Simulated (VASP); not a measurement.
VASP runs on GeSe (space group F-43m) share one base input (PBE GGA, plane waves, VASP's PBE PAW potentials (set 64)) and change the settings named in each case.

**INCAR**
```
LASPH = .TRUE.   ! aspherical one-centre terms
SIGMA = 0.05
EDIFF = 1E-6
GGA = PE   ! PBE
ISIF = 2
LMAXMIX = 4   ! l cut-off of mixed one-centre charges
LWAVE = .FALSE.
ISMEAR = -1
SYSTEM = GeSe
NELM = 100   ! most electronic steps
PREC = Accurate
LREAL = .FALSE.
ENCUT = 300
LCHARG = .FALSE.
ALGO = Normal   ! blocked Davidson
```

### KPOINTS
```
K-points
0
gamma
  5 5 5
0 0 0
```

### POSCAR
```
GeSe
1
    0.0000000000     2.9710760000     2.9710760000
    2.9710760000     0.0000000000     2.9710760000
    2.9710760000     2.9710760000     0.0000000000
Se Ge
1 1
Direct
  0.2500000000   0.2500000000   0.2500000000
  0.0000000000   0.0000000000   0.0000000000
```

POTCAR, in this order: Se Ge_d (PBE.64 set). Program: vasp_std.

```tsv
change	E(σ→0) (eV/atom)	pressure (GPa)	−TS (eV)
base run	-3.8495	8.81	-0.0124
GGA removed, POTCAR Se Ge_d (LDA.64 set)	-4.5015	[?]	-0.0134
GGA_COMPAT = .FALSE., LNONCOLLINEAR = .TRUE., LSORBIT = .TRUE., MAGMOM = 0.0 0.0 0.0 0.0 0.0 0.0, program vasp_ncl	-3.8674	8.78	-0.0096
KPOINTS 4×4×4 Γ-centred mesh	-3.9173	6.58	-0.0066
```

Problem. Fill in the missing entry.

Solution. 
- GGA removed, POTCAR Se Ge_d (LDA.64 set), pressure (GPa): 4.77

Energies of different potentials or functionals have different zeros.  At 300 eV the pressure can carry a Pulay error. The cell is metallic in these runs and the k-mesh is not converged, as the 4×4×4 row shows: energies, pressures and −TS all hang on the mesh, and the small changes in −TS between the 5×5×5 rows mean little.

Left out are runs that ran out of time, are held back, or changed the cell or the kind of run, fixed moments of cells without a moment, rows past the twelfth, gaps on odd meshes, pressures of charged cells and columns that move by less than the noise.

The structure was generated: GeSe was put into an ordered model structure, which need not be its known phase. The cell was not relaxed at this level, its lattice was scaled by up to 2.5 %.
